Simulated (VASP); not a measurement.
Level of theory: PBEsol GGA, VASP's PBE PAW potentials (set 64) (plane waves; VASP).

VASP input:

File KPOINTS:
```
Regular mesh
0
G
6 6 4
```

File POSCAR:
```
SrBrF
1.0
  4.1845334155   0.0000000000   0.0000000000
  0.0000000000   4.1845334155   0.0000000000
  0.0000000000   0.0000000000   7.3035948222
Sr Br F
2 2 2
Direct
  0.0000000000   0.5000000000   0.8139419722
  0.5000000000   0.0000000000   0.1860580278
  0.5000000000   0.0000000000   0.6463882574
  0.0000000000   0.5000000000   0.3536117426
  0.5000000000   0.5000000000   0.0000000000
  0.0000000000   0.0000000000   0.0000000000
```

INCAR:
```
# general
SYSTEM  = SrBrF
PREC    = Accurate
ENCUT   = 520
LREAL   = F   # projection in real space or not
LASPH   = T

# electronic loop
EDIFF   = 1E-7
NELM    = 100
ALGO    = Normal   # blocked Davidson
LMAXMIX = 4

# smearing
ISMEAR  = -5   # tetrahedra, Bloechl

# functional
GGA     = PS   # PBEsol

# ions
ISIF    = 2   # forces and stress, cell fixed

# output
LWAVE   = F
LCHARG  = T
LORBIT  = 11   # lm-projected
NEDOS   = 601

# other
LEFG    = T
```

POTCAR, in this order: Sr_sv Br F (PBE.64 set). Program: vasp_std.

The run wrote:

OSZICAR:
```
       N       E                     dE             d eps       ncg     rms          rms(c)
DAV:   1     0.336963585561E+03    0.33696E+03   -0.23898E+04  1680   0.157E+03
DAV:   2    -0.754342408964E+01   -0.34451E+03   -0.33807E+03  2236   0.339E+02
DAV:   3    -0.307635628860E+02   -0.23220E+02   -0.23169E+02  2360   0.865E+01
DAV:   4    -0.314828422149E+02   -0.71928E+00   -0.71828E+00  2432   0.126E+01
DAV:   5    -0.314989511556E+02   -0.16109E-01   -0.16106E-01  2168   0.161E+00    0.227E+01
DAV:   6    -0.299143761972E+02    0.15846E+01   -0.77784E+00  1888   0.149E+01    0.170E+01
DAV:   7    -0.298656066929E+02    0.48770E-01   -0.67158E-01  2284   0.507E+00    0.558E+00
DAV:   8    -0.298623128387E+02    0.32939E-02   -0.52351E-02  2260   0.162E+00    0.622E-01
DAV:   9    -0.298644966037E+02   -0.21838E-02   -0.10032E-02  2384   0.591E-01    0.313E-01
DAV:  10    -0.298648529310E+02   -0.35633E-03   -0.13269E-03  1960   0.230E-01    0.577E-02
DAV:  11    -0.298649134524E+02   -0.60521E-04   -0.17760E-04  2104   0.792E-02    0.402E-02
DAV:  12    -0.298649203196E+02   -0.68672E-05   -0.25355E-05  2168   0.295E-02    0.102E-02
DAV:  13    -0.298649216057E+02   -0.12861E-05   -0.29034E-06  2232   0.909E-03    0.349E-03
DAV:  14    -0.298649215185E+02    0.87208E-07   -0.49983E-07  1696   0.401E-03
   1 F= -.29864922E+02 E0= -.29864922E+02  d E =0.000000E+00
```

File OUTCAR:
```
------------------------ aborting loop because EDIFF is reached ----------------------------------------
  FORCE on cell =-STRESS in cart. coord.  units (eV):
  Direction    XX          YY          ZZ          XY          YZ          ZX
  --------------------------------------------------------------------------------------
  Total       -0.0416147     -0.0416147     -0.0633124      0.0000000      0.0000000      0.0000000
  in kB       -0.5213471     -0.5213471     -0.7931739      0.0000000      0.0000000      0.0000000
  external PRESSURE =      -0.6119560 kB  Pullay stress =       0.0000000 kB
  volume of cell :      127.89
      direct lattice vectors                 reciprocal lattice vectors
     4.184533415  0.000000000  0.000000000     0.238975269  0.000000000  0.000000000
     0.000000000  4.184533415  0.000000000     0.000000000  0.238975269  0.000000000
     0.000000000  0.000000000  7.303594822     0.000000000  0.000000000  0.136918877
 POSITION                                       TOTAL-FORCE (eV/Angst)
 -----------------------------------------------------------------------------------
      0.00000      2.09227      5.94470         0.000000     -0.000000     -0.011111
      2.09227      0.00000      1.35889        -0.000000      0.000000      0.011111
      2.09227      0.00000      4.72096         0.000000      0.000000     -0.006636
      0.00000      2.09227      2.58264        -0.000000      0.000000      0.006636
      2.09227      2.09227      0.00000        -0.000000      0.000000      0.000000
      0.00000      0.00000      0.00000         0.000000     -0.000000      0.000000
 -----------------------------------------------------------------------------------
    total drift:                                0.000000     -0.000000     -0.000000
  FREE ENERGIE OF THE ION-ELECTRON SYSTEM (eV)
  ---------------------------------------------------
  free  energy   TOTEN  =       -29.8649215185 eV

  energy  without entropy=      -29.8649215185  energy(sigma->0) =      -29.86492152

 total charge

# of ion       s       p       d       tot
------------------------------------------
    1        1.997   5.756   0.180   7.933
    2        1.997   5.756   0.180   7.933
    3        1.596   3.291   0.006   4.893
    4        1.596   3.291   0.006   4.893
    5        1.732   4.361   0.000   6.093
    6        1.732   4.361   0.000   6.093
--------------------------------------------------
tot         10.651  26.815   0.373  37.838

 Electric field gradients after diagonalization (V/A^2)
 (convention: |V_zz| > |V_xx| > |V_yy|)
----------------------------------------------------------------------
 ion       V_xx      V_yy      V_zz     asymmetry (V_yy - V_xx)/ V_zz
----------------------------------------------------------------------
   1     -11.078   -11.078    22.155       0.000
   2     -11.078   -11.078    22.155       0.000
   3      12.238    12.238   -24.477       0.000
   4      12.238    12.238   -24.477       0.000
   5       0.305     0.305    -0.610       0.000
   6       0.305     0.305    -0.610       0.000
```
(Selected blocks of OUTCAR.)

The structure comes from a computed database's SrBrF entry (P4/nmm); how it stands against other phases isn't given here. It was relaxed first.
